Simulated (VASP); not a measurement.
All values below come from PBE GGA, VASP's PBE PAW potentials (set 64) (plane waves; VASP).

Input for VASP

File POSCAR:
```
ZrSe2
1.0
  1.9013990759  -3.2933200383   0.0000000000
  1.9013990759   3.2933200383   0.0000000000
  0.0000000000   0.0000000000   6.4565874285
Zr Se
1 2
Direct
  0.0000000000   0.0000000000   0.0000000000
  0.3333330000   0.6666670000   0.2350660435
  0.6666670000   0.3333330000   0.7649339565
```

KPOINTS:
```
Automatic mesh
0
Gamma
8 8 4
0 0 0
```

### INCAR
```
# general
SYSTEM   =  ZrSe2
PREC     =  Accurate
ENCUT    =  480
LREAL    =  .FALSE.
LASPH    =  .TRUE.

# electronic loop
EDIFF    =  1E-7
NELM     =  100
ALGO     =  Normal
LMAXMIX  =  4

# smearing
ISMEAR   =  0
SIGMA    =  0.05

# functional
GGA      =  PE

# ions
IBRION   =  2
NSW      =  30
ISIF     =  2
EDIFFG   =  -0.01

# output
LWAVE    =  .FALSE.
LCHARG   =  .FALSE.
```

POTCAR, in this order: Zr_sv Se (PBE.64 set). Program: vasp_std.

Without a dispersion term in the relaxation, distances and binding between the weakly bound layers, chains or molecules are unreliable, and so is what depends on them.

Problem. Estimate the energy per atom (σ→0).

Solution. 
The energy per atom (σ→0) comes out as -6.531 eV/atom.

### OSZICAR
```
...
DAV:   2    -0.195933038692E+02   -0.58273E-02   -0.74571E-02  1296   0.136E+00    0.299E-01
DAV:   3    -0.195931546711E+02    0.14920E-03   -0.12112E-03  1552   0.204E-01    0.195E-01
DAV:   4    -0.195931272369E+02    0.27434E-04   -0.37986E-04  1320   0.111E-01    0.300E-02
DAV:   5    -0.195931227350E+02    0.45019E-05   -0.39505E-05  1360   0.371E-02    0.129E-02
DAV:   6    -0.195931205255E+02    0.22095E-05   -0.88349E-06  1256   0.175E-02    0.678E-03
DAV:   7    -0.195931203007E+02    0.22473E-06   -0.12133E-06  1472   0.650E-03    0.138E-03
DAV:   8    -0.195931203883E+02   -0.87609E-07   -0.24006E-08   672   0.113E-03
   3 F= -.19593120E+02 E0= -.19593120E+02  d E =-.389883E-01
```

The compound is ZrSe2 in the 1T layered structure. This cell was strained or had an atom moved on purpose. Symmetry was kept, so distortions that lower it aren't found.
